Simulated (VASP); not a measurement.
Data:

```
CELL_PARAMETERS angstrom
      1.35834    -2.35271     0.00000
      1.35834     2.35271     0.00000
      0.00000     0.00000     4.33798
ATOMIC_POSITIONS crystal
  Ti 0.33333 0.66667 0.25000
  Ti 0.66667 0.33333 0.75000
```

The numbers are results of PBEsol GGA, VASP's PBE PAW potentials (set 64) (plane waves; VASP), not measurements. Run with 500 eV cut-off, 15×15×9 Γ-centred mesh, first-order Methfessel-Paxton smearing of 0.10 eV, potentials Ti_sv.

Energy and stress use the plane-wave basis of the starting cell.

The ions, cell shape and volume at an external pressure of 45.0 GPa are relaxed. What does this cell relax into?

```
CELL_PARAMETERS angstrom
      1.32615    -2.29697     0.00000
      1.32615     2.29697     0.00000
      0.00000     0.00000     4.26581
ATOMIC_POSITIONS crystal
  Ti 0.33333 0.66667 0.25000
  Ti 0.66667 0.33333 0.75000
```
Space group P6_3/mmc (194), at a tolerance of 0.03 Å.

How do energy and volume change from the first to the last step?

The energy (σ→0) changes by +201.9 meV/atom and the volume by -6.3 %, in 10 ionic steps.

| step | E(σ→0) (eV) | max force (eV/Å) | pressure (GPa) | volume (Å³) |
|---|---|---|---|---|
| 1 | -16.2181 | 0.000 | 30.03 | 27.73 |
| 2 | -14.5849 | 0.000 | 82.55 | 22.85 |
| 3 | -15.8385 | 0.000 | 44.30 | 26.08 |
| 4 | -15.8191 | 0.000 | 44.94 | 26.01 |
| 5 | -15.8096 | 0.000 | 45.21 | 25.97 |
| 6 | -15.8079 | 0.000 | 45.20 | 25.97 |
| 7 | -15.8068 | 0.000 | 45.22 | 25.96 |
| 8 | -15.8063 | 0.000 | 45.26 | 25.96 |
| 9 | -15.8288 | 0.000 | 44.52 | 26.04 |
| 10 | -15.8143 | 0.000 | 44.98 | 25.99 |

The compound is Ti in the hcp structure. This run relaxes it under an external pressure of 45 GPa. Symmetry was kept, so distortions that lower it aren't found.
